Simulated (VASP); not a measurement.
Calculation: optB86b-vdW, VASP's PBE PAW potentials (set 64) (plane waves; VASP 6.6.1).

VASP ran on this input.

**INCAR**
```
SYSTEM = ZnO
PREC = Accurate
ENCUT = 520
EDIFF = 1E-6
NELM = 100
ALGO = Normal
LREAL = .FALSE.
LASPH = .TRUE.
ISMEAR = 0
SIGMA = 0.05
GGA = MK
PARAM1 = 0.1234
PARAM2 = 1.0
LUSE_VDW = .TRUE.
AGGAC = 0.0
LMAXMIX = 4
LWAVE = .FALSE.
LCHARG = .FALSE.
IBRION = 2
ISIF = 3
NSW = 60
EDIFFG = -0.02
```

### POSCAR
```
ZnO
1
    1.6297416352    -2.8227957568    -0.0000000000
    1.6297416352     2.8227957568     0.0000000000
    0.0000000000     0.0000000000     5.2612324414
Zn O
2 2
Direct
  0.6666670000   0.3333330000   0.5012852950
  0.3333330000   0.6666670000   0.0012852950
  0.6666670000   0.3333330000   0.8807147050
  0.3333330000   0.6666670000   0.3807147050
```

File KPOINTS:
```
Regular mesh
0
G
 7 7 4
```

POTCAR, in this order: Zn O (PBE.64 set). Program: vasp_std.

What VASP printed:

File OUTCAR:
```
 ion  position               nearest neighbor table
   1  0.667  0.333  0.501-   4 1.99   4 1.99   4 1.99   3 2.00
   2  0.333  0.667  0.001-   3 1.99   3 1.99   3 1.99   4 2.00
   3  0.667  0.333  0.881-   2 1.99   2 1.99   2 1.99   1 2.00
   4  0.333  0.667  0.381-   1 1.99   1 1.99   1 1.99   2 2.00
  LATTYP: Found a hexagonal cell.
 ALAT       =     3.2594836527
 C/A-ratio  =     1.6141306422
 Subroutine PRICEL returns:
 Original cell was already a primitive cell.
 Subroutine GETGRP returns: Found 12 space group operations
The static configuration has the point symmetry C_3v.
 The point group associated with its full space group is C_6v.
The dynamic configuration has the point symmetry C_3v.
 Subroutine INISYM returns: Found 12 space group operations
 Subroutine IBZKPT returns following result:
 Found     24 irreducible k-points:

 Following reciprocal coordinates:
            Coordinates               Weight
  0.000000  0.000000  0.000000      1.000000
  0.142857  0.000000  0.000000      6.000000
  0.285714  0.000000  0.000000      6.000000
  0.428571  0.000000  0.000000      6.000000
  0.142857  0.142857  0.000000      6.000000
  0.285714  0.142857  0.000000     12.000000
  0.428571  0.142857  0.000000      6.000000
  0.285714  0.285714  0.000000      6.000000
  0.000000  0.000000  0.250000      2.000000
  0.142857  0.000000  0.250000     12.000000
  0.285714  0.000000  0.250000     12.000000
  0.428571  0.000000  0.250000     12.000000
  0.142857  0.142857  0.250000     12.000000
  0.285714  0.142857  0.250000     24.000000
  0.428571  0.142857  0.250000     12.000000
  0.285714  0.285714  0.250000     12.000000
  0.000000  0.000000  0.500000      1.000000
  0.142857  0.000000  0.500000      6.000000
  0.285714  0.000000  0.500000      6.000000
  0.428571  0.000000  0.500000      6.000000
  0.142857  0.142857  0.500000      6.000000
  0.285714  0.142857  0.500000     12.000000
  0.428571  0.142857  0.500000      6.000000
  0.285714  0.285714  0.500000      6.000000
   k-points           NKPTS =     24   k-points in BZ     NKDIM =     24   number of bands    NBANDS=     22
   number of dos      NEDOS =    301   number of ions     NIONS =      4
   total plane-waves  NPLWV =  23040
   dimension x,y,z NGX =    24 NGY =   24 NGZ =   40
   dimension x,y,z NGXF=    48 NGYF=   48 NGZF=   80
   ions per type =               2   2
   PREC   = accura    normal or accurate (medium, high low for compatibility)
   ISTART =      0    job   : 0-new  1-cont  2-samecut
   ICHARG =      2    charge: 1-file 2-atom 10-const
   ISPIN  =      1    spin polarized calculation?
   LNONCOLLINEAR =      F non collinear calculations
   LSORBIT =      F    spin-orbit coupling
   INIWAV =      1    electr: 0-lowe 1-rand  2-diag
   ENCUT  =  520.0 eV  38.22 Ry    6.18 a.u.   6.06  6.06  9.78*2*pi/ulx,y,z
   NELM   =    100;   NELMIN=  2; NELMDL= -5     # of ELM steps
   EDIFF  = 0.1E-05   stopping-criterion for ELM
   LREAL  =      F    real-space projection
   NLSPLINE    = F    spline interpolate recip. space projectors
   LMAXMIX     =    4 max onsite mixed and CHGCAR
   VOSKOWN=      0    Vosko Wilk Nusair interpolation
   EDIFFG = -.2E-01   stopping-criterion for IOM
   NSW    =     60    number of steps for IOM
   NBLOCK =      1;   KBLOCK =     60    inner block; outer block
   IBRION =      2    ionic relax: 0-MD 1-quasi-New 2-CG
   NFREE  =      1    steps in history (QN), initial steepest desc. (CG)
   ISIF   =      3    stress and relaxation
   ISYM   =      2    0-nonsym 1-usesym 2-fastsym
   TEIN   =    0.0    initial temperature
   TEBEG  =    0.0;   TEEND  =   0.0 temperature during run
   SMASS  =  -3.00    Nose mass-parameter (am)
   PSTRESS=    0.0 pullay stress
...
```

OSZICAR:
```
       N       E                     dE             d eps       ncg     rms          rms(c)
DAV:   1     0.298644469037E+03    0.29864E+03   -0.19105E+04  1056   0.239E+03
DAV:   2     0.193606533319E+02   -0.27928E+03   -0.26841E+03  1140   0.445E+02
DAV:   3    -0.114090364775E+02   -0.30770E+02   -0.30561E+02  1278   0.156E+02
DAV:   4    -0.119883829145E+02   -0.57935E+00   -0.57899E+00  1134   0.230E+01
DAV:   5    -0.119927260701E+02   -0.43432E-02   -0.43429E-02  1230   0.191E+00    0.146E+01
DAV:   6    -0.870012540963E+01    0.32926E+01   -0.11747E+01  1818   0.733E+01    0.896E+00
DAV:   7    -0.886381843170E+01   -0.16369E+00   -0.26161E+00  1144   0.194E+01    0.536E+00
DAV:   8    -0.888669068478E+01   -0.22872E-01   -0.84527E-01  1542   0.910E+00    0.183E+00
DAV:   9    -0.882186296588E+01    0.64828E-01   -0.19105E-01  1646   0.798E+00    0.356E-01
DAV:  10    -0.882530316554E+01   -0.34402E-02   -0.56002E-02  1074   0.175E+00    0.135E-01
DAV:  11    -0.882527324737E+01    0.29918E-04   -0.13079E-03  1448   0.391E-01    0.316E-02
DAV:  12    -0.882531205845E+01   -0.38811E-04   -0.84737E-05  1312   0.115E-01    0.264E-02
DAV:  13    -0.882531135214E+01    0.70631E-06   -0.13871E-05  1320   0.658E-02    0.137E-02
DAV:  14    -0.882530984135E+01    0.15108E-05   -0.71072E-06  1164   0.291E-02    0.565E-03
DAV:  15    -0.882530920863E+01    0.63273E-06   -0.19736E-06   772   0.164E-02
   1 F= -.88253092E+01 E0= -.88253092E+01  d E =-.882531E+01
```

OUTCAR:
```
------------------------ aborting loop because EDIFF is reached ----------------------------------------
  FORCE on cell =-STRESS in cart. coord.  units (eV):
  Direction    XX          YY          ZZ          XY          YZ          ZX
  --------------------------------------------------------------------------------------
  Total       -0.0205149     -0.0205149     -0.0428763      0.0000000      0.0000000      0.0000000
  in kB       -0.6789916     -0.6789918     -1.4190958      0.0000000      0.0000000      0.0000000
  external PRESSURE =      -0.9256931 kB  Pullay stress =       0.0000000 kB
  volume of cell :       48.41
      direct lattice vectors                 reciprocal lattice vectors
     1.629741635 -2.822795757  0.000000000     0.306797095 -0.177129358  0.000000000
     1.629741635  2.822795757  0.000000000     0.306797095  0.177129358  0.000000000
     0.000000000  0.000000000  5.261232441     0.000000000  0.000000000  0.190069534
  FREE ENERGIE OF THE ION-ELECTRON SYSTEM (eV)
  ---------------------------------------------------
  free  energy   TOTEN  =        -8.8253092086 eV

  energy  without entropy=       -8.8253092086  energy(sigma->0) =       -8.82530921

 reached required accuracy - stopping structural energy minimisation
```
(Selected blocks of OUTCAR.)

The compound is ZnO in the wurtzite structure. It was relaxed first. The start is the result of an earlier pass.
